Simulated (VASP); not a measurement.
Output of a VASP run:

OUTCAR:
```
 ion  position               nearest neighbor table
   1  0.000  0.000  0.000-   4 2.88   5 2.88   5 2.88   4 2.88   5 2.88   4 2.88   2 3.51   3 3.51
                             3 3.51   2 3.51   2 3.51   3 3.51
   2  0.333  0.667  0.631-   5 2.68   5 2.68   5 2.68   4 2.78   3 3.04   3 3.04   3 3.04   1 3.51
                             1 3.51   1 3.51
   3  0.667  0.333  0.369-   4 2.68   4 2.68   4 2.68   5 2.78   2 3.04   2 3.04   2 3.04   1 3.51
                             1 3.51   1 3.51
   4  0.333  0.667  0.217-   3 2.68   3 2.68   3 2.68   2 2.78   1 2.88   1 2.88   1 2.88
   5  0.667  0.333  0.783-   2 2.68   2 2.68   2 2.68   3 2.78   1 2.88   1 2.88   1 2.88
  LATTYP: Found a hexagonal cell.
 ALAT       =     4.2944164646
 C/A-ratio  =     1.5662551798
 Subroutine PRICEL returns:
 Original cell was already a primitive cell.
 Subroutine GETGRP returns: Found 12 space group operations
The static configuration has the point symmetry D_3d.
The dynamic configuration has the point symmetry D_3d.
 Subroutine INISYM returns: Found 12 space group operations
 Subroutine IBZKPT returns following result:
 Found     40 irreducible k-points:

 Following reciprocal coordinates:
            Coordinates               Weight
  0.000000  0.000000  0.000000      1.000000
  0.125000  0.000000  0.000000      6.000000
  0.250000  0.000000  0.000000      6.000000
  0.375000  0.000000  0.000000      6.000000
  0.500000  0.000000  0.000000      3.000000
  0.125000  0.125000  0.000000      6.000000
  0.250000  0.125000  0.000000     12.000000
  0.375000  0.125000  0.000000     12.000000
  0.250000  0.250000  0.000000      6.000000
  0.375000  0.250000  0.000000      6.000000
  0.000000  0.000000  0.200000      2.000000
  0.125000  0.000000  0.200000      6.000000
  0.000000  0.125000  0.200000      6.000000
  0.250000  0.000000  0.200000      6.000000
  0.000000  0.250000  0.200000      6.000000
  0.375000  0.000000  0.200000      6.000000
  0.000000  0.375000  0.200000      6.000000
  0.500000  0.000000  0.200000      6.000000
  0.125000  0.125000  0.200000     12.000000
  0.250000  0.125000  0.200000     12.000000
 -0.125000  0.375000  0.200000     12.000000
  0.375000  0.125000  0.200000     12.000000
 -0.125000  0.500000  0.200000     12.000000
  0.250000  0.250000  0.200000     12.000000
  0.375000  0.250000  0.200000     12.000000
  0.000000  0.000000  0.400000      2.000000
  0.125000  0.000000  0.400000      6.000000
  0.000000  0.125000  0.400000      6.000000
  0.250000  0.000000  0.400000      6.000000
  0.000000  0.250000  0.400000      6.000000
  0.375000  0.000000  0.400000      6.000000
  0.000000  0.375000  0.400000      6.000000
  0.500000  0.000000  0.400000      6.000000
  0.125000  0.125000  0.400000     12.000000
  0.250000  0.125000  0.400000     12.000000
 -0.125000  0.375000  0.400000     12.000000
  0.375000  0.125000  0.400000     12.000000
 -0.125000  0.500000  0.400000     12.000000
  0.250000  0.250000  0.400000     12.000000
  0.375000  0.250000  0.400000     12.000000
   k-points           NKPTS =     40   k-points in BZ     NKDIM =     40   number of bands    NBANDS=     12
   number of dos      NEDOS =    301   number of ions     NIONS =      5
   total plane-waves  NPLWV =  51200
   dimension x,y,z NGX =    32 NGY =   32 NGZ =   50
   dimension x,y,z NGXF=    64 NGYF=   64 NGZF=  100
   ions per type =               3   2
   PREC   = accura    normal or accurate (medium, high low for compatibility)
   ISTART =      0    job   : 0-new  1-cont  2-samecut
   ICHARG =      2    charge: 1-file 2-atom 10-const
   ISPIN  =      1    spin polarized calculation?
   LNONCOLLINEAR =      F non collinear calculations
   LSORBIT =      F    spin-orbit coupling
   INIWAV =      1    electr: 0-lowe 1-rand  2-diag
   ENCUT  =  500.0 eV  36.75 Ry    6.06 a.u.   7.83  7.83 12.26*2*pi/ulx,y,z
   NELM   =    100;   NELMIN=  2; NELMDL= -5     # of ELM steps
   EDIFF  = 0.1E-05   stopping-criterion for ELM
   LREAL  =      F    real-space projection
...
```

OSZICAR:
```
       N       E                     dE             d eps       ncg     rms          rms(c)
DAV:   1     0.553939153540E+02    0.55394E+02   -0.52804E+03   960   0.998E+02
DAV:   2    -0.129611244586E+02   -0.68355E+02   -0.63897E+02  1232   0.152E+02
DAV:   3    -0.171704486841E+02   -0.42093E+01   -0.40047E+01  1264   0.400E+01
DAV:   4    -0.172454210199E+02   -0.74972E-01   -0.74771E-01  1116   0.543E+00
DAV:   5    -0.172465628467E+02   -0.11418E-02   -0.11410E-02  1188   0.799E-01    0.517E+00
DAV:   6    -0.167489628903E+02    0.49760E+00   -0.62192E-01  1012   0.382E+00    0.322E+00
DAV:   7    -0.166281299238E+02    0.12083E+00   -0.44342E-01  1120   0.329E+00    0.110E+00
DAV:   8    -0.166232011460E+02    0.49288E-02   -0.21276E-02  1064   0.936E-01    0.508E-02
DAV:   9    -0.166231315993E+02    0.69547E-04   -0.91997E-04  1144   0.224E-01    0.258E-02
DAV:  10    -0.166231369478E+02   -0.53485E-05   -0.84037E-05  1156   0.612E-02    0.111E-02
DAV:  11    -0.166231378474E+02   -0.89956E-06   -0.40463E-06  1144   0.139E-02
   1 F= -.99181958E+01 E0= -.99181991E+01  d E =-.991820E+01
       N       E                     dE             d eps       ncg     rms          rms(c)
DAV:   1    -0.166110645425E+02    0.12072E-01   -0.41556E-03  1128   0.359E-01    0.458E-02
DAV:   2    -0.166109541267E+02    0.11042E-03   -0.20174E-04  1112   0.944E-02    0.273E-02
DAV:   3    -0.166109140170E+02    0.40110E-04   -0.13374E-04  1168   0.578E-02    0.697E-03
DAV:   4    -0.166109135304E+02    0.48661E-06   -0.48790E-06  1072   0.160E-02
   2 F= -.99183878E+01 E0= -.99183871E+01  d E =-.191944E-03
```

### OUTCAR
```
------------------------ aborting loop because EDIFF is reached ----------------------------------------
  FORCE on cell =-STRESS in cart. coord.  units (eV):
  Direction    XX          YY          ZZ          XY          YZ          ZX
  --------------------------------------------------------------------------------------
  Total        6.7148121      6.7148136      6.7886162      0.0000000      0.0000000      0.0000000
  in kB      100.3330033    100.3330260    101.4357880      0.0000000      0.0000000      0.0000000
  external PRESSURE =       0.7006058 kB  Pullay stress =     100.0000000 kB
  volume of cell :      107.23
      direct lattice vectors                 reciprocal lattice vectors
     2.144643574 -3.714632054  0.000000000     0.233138973 -0.134602834 -0.000000000
     2.144643574  3.714632054  0.000000000     0.233138973  0.134602834 -0.000000000
     0.000000000  0.000000000  6.729762058     0.000000000  0.000000000  0.148593664
 POSITION                                       TOTAL-FORCE (eV/Angst)
 -----------------------------------------------------------------------------------
      4.28929      0.00000      0.00000         0.000000      0.000000     -0.000000
      2.14464      1.23821      4.24272        -0.000000      0.000000     -0.018487
      2.14464     -1.23821      2.48704         0.000000      0.000000      0.018487
      2.14464      1.23821      1.46019        -0.000000     -0.000000      0.006113
      2.14464     -1.23821      5.26958         0.000000     -0.000000     -0.006113
 -----------------------------------------------------------------------------------
    total drift:                                0.000000      0.000000      0.000000
  FREE ENERGIE OF THE ION-ELECTRON SYSTEM (eV)
  ---------------------------------------------------
  free  energy   TOTEN  =       -16.6109135304 eV

  energy  without entropy=      -16.6109114611  energy(sigma->0) =      -16.61091284
  enthalpy is  TOTEN    =        -9.9183877906 eV   P V=        6.6925257398

 reached required accuracy - stopping structural energy minimisation
```
(Selected blocks of OUTCAR.)

POSCAR:
```
Mg3Sb2
1
    2.1472080708    -3.7190738460     0.0000000000
    2.1472080708     3.7190738460     0.0000000000
   -0.0000000000    -0.0000000000     6.7261520318
Mg Sb
3 2
Direct
  0.0000000000   1.0000000000   1.0000000000
  0.3333330000   0.6666670000   0.6305241564
  0.6666670000   0.3333330000   0.3694758436
  0.3333330000   0.6666670000   0.2168988368
  0.6666670000   0.3333330000   0.7831011632
```

Problem. Write an INCAR and KPOINTS that could have produced this output.

Solution. This is not unique; one that fits is the input of the run itself, LDA (Ceperley-Alder, Perdew-Zunger), plane waves, VASP's LDA PAW potentials (set 64).

### INCAR
```
! general
SYSTEM  = Mg3Sb2
PREC    = Accurate
ENCUT   = 500
LREAL   = .FALSE.
LASPH   = .TRUE.

! electronic loop
EDIFF   = 1E-6
NELM    = 100
ALGO    = Normal
LMAXMIX = 4

! smearing
ISMEAR  = 1
SIGMA   = 0.1

! ions
IBRION  = 2
NSW     = 40
ISIF    = 3
EDIFFG  = -0.02
PSTRESS = 100

! output
LWAVE   = .FALSE.
LCHARG  = .FALSE.
```

File KPOINTS:
```
Automatic mesh
0
Gamma
8 8 5
0 0 0
```

POTCAR, in this order: Mg Sb (LDA.64 set). Program: vasp_std.

The compound is Mg3Sb2 in the a-la2o3 structure. This run relaxes it under an external pressure of 10 GPa. Symmetry was kept, so distortions that lower it aren't found.
